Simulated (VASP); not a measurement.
These are PBEsol GGA, VASP's PBE PAW potentials (set 64) (plane waves; VASP) values and carry that method's errors.

The input files of a VASP run:

### INCAR
```
# general
SYSTEM = Al
PREC   = Accurate
ENCUT  = 400
LREAL  = .False.
LASPH  = .True.
ICHARG = 11

# electronic loop
EDIFF  = 1E-7
NELM   = 100
ALGO   = Normal

# smearing
ISMEAR = 0
SIGMA  = 0.05

# functional
GGA    = PS

# output
LWAVE  = .False.
LCHARG = .False.
LORBIT = 11
```

POSCAR:
```
Al
1
   -2.6420545341     2.6420545341     1.3462261781
    2.6420545341    -2.6420545341     1.3462261781
    2.6420545341     2.6420545341    -1.3462261781
Al
2
Direct
  0.7500000000   0.2500000000   0.5000000000
  0.0000000000   0.0000000000   0.0000000000
```

File KPOINTS:
```
k-points along high-symmetry lines
11
Line-mode
Reciprocal
  0.000000   0.000000   0.000000 ! GAMMA
  0.000000   0.000000   0.500000 ! X

  0.000000   0.000000   0.500000 ! X
 -0.500000   0.500000   0.500000 ! M

 -0.500000   0.500000   0.500000 ! M
  0.000000   0.000000   0.000000 ! GAMMA

  0.000000   0.000000   0.000000 ! GAMMA
  0.324423   0.324423  -0.324423 ! Z

 -0.324423   0.675577   0.324423 ! Z_0
 -0.500000   0.500000   0.500000 ! M

  0.000000   0.000000   0.500000 ! X
  0.250000   0.250000   0.250000 ! P

  0.250000   0.250000   0.250000 ! P
  0.000000   0.500000   0.000000 ! N

  0.000000   0.500000   0.000000 ! N
  0.000000   0.000000   0.000000 ! GAMMA
```

POTCAR, in this order: Al (PBE.64 set). Program: vasp_std. Read from the step before: CHGCAR.

Output of the run:

**OUTCAR**
```
 ion  position               nearest neighbor table
   1  0.750  0.250  0.500-   2 2.73   2 2.73   2 2.73   2 2.73   2 3.33   2 3.33   2 3.33   2 3.33
  LATTYP: Found a body centered tetragonal cell.
 ALAT       =     5.2841090682
 C/A-ratio  =     0.5095376196
 Subroutine PRICEL returns:
 Original cell was already a primitive cell.
 Subroutine GETGRP returns: Found 16 space group operations
The static configuration has the point symmetry D_2d.
 The point group associated with its full space group is D_4h.
The dynamic configuration has the point symmetry D_2d.
 Subroutine INISYM returns: Found 16 space group operations
   k-points           NKPTS =     88   k-points in BZ     NKDIM =     88   number of bands    NBANDS=      7
   number of dos      NEDOS =    301   number of ions     NIONS =      2
   total plane-waves  NPLWV =  21952
   dimension x,y,z NGX =    28 NGY =   28 NGZ =   28
   dimension x,y,z NGXF=    56 NGYF=   56 NGZF=   56
   ions per type =               2
   PREC   = accura    normal or accurate (medium, high low for compatibility)
   ISTART =      0    job   : 0-new  1-cont  2-samecut
   ICHARG =     11    charge: 1-file 2-atom 10-const
   ISPIN  =      1    spin polarized calculation?
   LNONCOLLINEAR =      F non collinear calculations
   LSORBIT =      F    spin-orbit coupling
   INIWAV =      1    electr: 0-lowe 1-rand  2-diag
   ENCUT  =  400.0 eV  29.40 Ry    5.42 a.u.   6.48  6.48  6.48*2*pi/ulx,y,z
   NELM   =    100;   NELMIN=  2; NELMDL= -5     # of ELM steps
   EDIFF  = 0.1E-06   stopping-criterion for ELM
   LREAL  =      F    real-space projection
   NLSPLINE    = F    spline interpolate recip. space projectors
   LMAXMIX     =    2 max onsite mixed and CHGCAR
   VOSKOWN=      0    Vosko Wilk Nusair interpolation
   EDIFFG = 0.1E-05   stopping-criterion for IOM
   NSW    =      0    number of steps for IOM
   NBLOCK =      1;   KBLOCK =      1    inner block; outer block
   IBRION =     -1    ionic relax: 0-MD 1-quasi-New 2-CG
   NFREE  =      0    steps in history (QN), initial steepest desc. (CG)
   ISIF   =      2    stress and relaxation
   ISYM   =      2    0-nonsym 1-usesym 2-fastsym
   TEIN   =    0.0    initial temperature
   TEBEG  =    0.0;   TEEND  =   0.0 temperature during run
   SMASS  =  -3.00    Nose mass-parameter (am)
   PSTRESS=    0.0 pullay stress
   NELECT =       6.0000    total number of electrons
   EFERMI =   0.00;   METHOD = LEGACY
   ISMEAR =     0;   SIGMA  =   0.05  broadening in eV -4-tet -1-fermi 0-gaus
   IALGO  =     38    algorithm
   LDIAG  =      T    sub-space diagonalisation (order eigenvalues)
   IMIX   =      4    mixing-type and parameters
     AMIX     =   0.40;   BMIX     =  1.00
     AMIX_MAG =   1.60;   BMIX_MAG =  1.00
     AMIN     =   0.10
   GGA     = PS    functional components
   VOSKOWN =     0    Vosko Wilk Nusair interpolation
   LHFCALC =     F    Hartree Fock is set to
   LHFONE  =     F    Hartree Fock one center treatment
   AEXX    =    0.0000 exact exchange contribution
   IVDW    =     0    specifies the selected vdW correction
   LEPSILON=     F    determine dielectric tensor
   LRPA    =     F    only Hartree local field effects (RPA)
  energy-cutoff  :      400.00
  volume of cell :       37.59
      direct lattice vectors                 reciprocal lattice vectors
    -2.642054534  2.642054534  1.346226178     0.000000000  0.189246661  0.371408615
     2.642054534 -2.642054534  1.346226178     0.189246661  0.000000000  0.371408615
     2.642054534  2.642054534 -1.346226178     0.189246661  0.189246661  0.000000000
 k-point     1 :   0.0000 0.0000 0.0000  plane waves:     701
 k-point     2 :   0.0000 0.0000 0.0500  plane waves:     695
 k-point     3 :   0.0000 0.0000 0.1000  plane waves:     696
 k-point     4 :   0.0000 0.0000 0.1500  plane waves:     696
 k-point     5 :   0.0000 0.0000 0.2000  plane waves:     692
 k-point     6 :   0.0000 0.0000 0.2500  plane waves:     686
 k-point     7 :   0.0000 0.0000 0.3000  plane waves:     686
 k-point     8 :   0.0000 0.0000 0.3500  plane waves:     684
 k-point     9 :   0.0000 0.0000 0.4000  plane waves:     680
...
```

OSZICAR:
```
       N       E                     dE             d eps       ncg     rms          rms(c)
DAV:   1    -0.414806386059E+01   -0.41481E+01   -0.17292E+03  1260   0.468E+02
DAV:   2    -0.949574816230E+01   -0.53477E+01   -0.49263E+01  1729   0.407E+01
DAV:   3    -0.953421752293E+01   -0.38469E-01   -0.38323E-01  1862   0.442E+00
DAV:   4    -0.953428018984E+01   -0.62667E-04   -0.62667E-04  1967   0.167E-01
DAV:   5    -0.953428033342E+01   -0.14358E-06   -0.14368E-06  1932   0.522E-03
DAV:   6    -0.953428033505E+01   -0.16255E-08   -0.21018E-08  1988   0.323E-04
   1 F= -.95342803E+01 E0= -.95341117E+01  d E =-.337206E-03
```

### OUTCAR
```
 val. band max:        5.9721086795   @ k =   0.0000   0.3000   0.0000

 cond. band min:       6.0629239421   @ k =   0.0000   0.0000   0.1500



 k-point     1 :       0.0000    0.0000    0.0000
  band No.  band energies     occupation
      1      -3.6800      2.00000
      2       5.8489      2.00000
      3       5.8489      2.00000
      4       6.4361      0.00000
      5       8.4220      0.00000
      6      14.6635      0.00000
      7      16.0501      0.00000

 k-point     2 :       0.0000    0.0000    0.0500
  band No.  band energies     occupation
      1      -3.6537      2.00000
      2       5.2948      2.00000
      3       5.8727      1.99997
      4       6.8346      0.00000
      5       8.6461      0.00000
      6      14.2163      0.00000
      7      15.5752      0.00000

 k-point     3 :       0.0000    0.0000    0.1000
  band No.  band energies     occupation
      1      -3.5748      2.00000
      2       4.4846      2.00000
      3       5.9440      1.96838
      4       7.2111      0.00000
      5       9.2841      0.00000
      6      13.4517      0.00000
      7      14.8858      0.00000

 k-point     4 :       0.0000    0.0000    0.1500
  band No.  band energies     occupation
      1      -3.4435      2.00000
      2       3.6622      2.00000
      3       6.0629      0.22498
      4       7.4701      0.00000
      5      10.1861      0.00000
      6      12.6653      0.00000
      7      14.1763      0.00000

 k-point     5 :       0.0000    0.0000    0.2000
  band No.  band energies     occupation
      1      -3.2598      2.00000
      2       2.8620      2.00000
      3       6.2294      0.00000
      4       7.7068      0.00000
      5      11.2197      0.00000
      6      11.9042      0.00000
      7      13.4735      0.00000

 k-point     6 :       0.0000    0.0000    0.2500
  band No.  band energies     occupation
      1      -3.0241      2.00000
      2       2.0962      2.00000
...
```

The density is held fixed in this step, so its total energy and stress have no physical meaning. This is a metal: the "val. band max" and "cond. band min" lines only sort the sampled path points by occupation, and the space between them is no band gap. The occupations themselves come from a Fermi level set on the path points alone, so they can differ from those on a full k-mesh; the Fermi level should be taken from the self-consistent run. Z and Z_0 on the path were placed for the cell before relaxation, so they lie slightly off the zone boundary.

The structure was generated: Al was put into the beta-Sn type (I4_1/amd), which need not be its known phase. It was relaxed first, which changed the volume by +8 %.
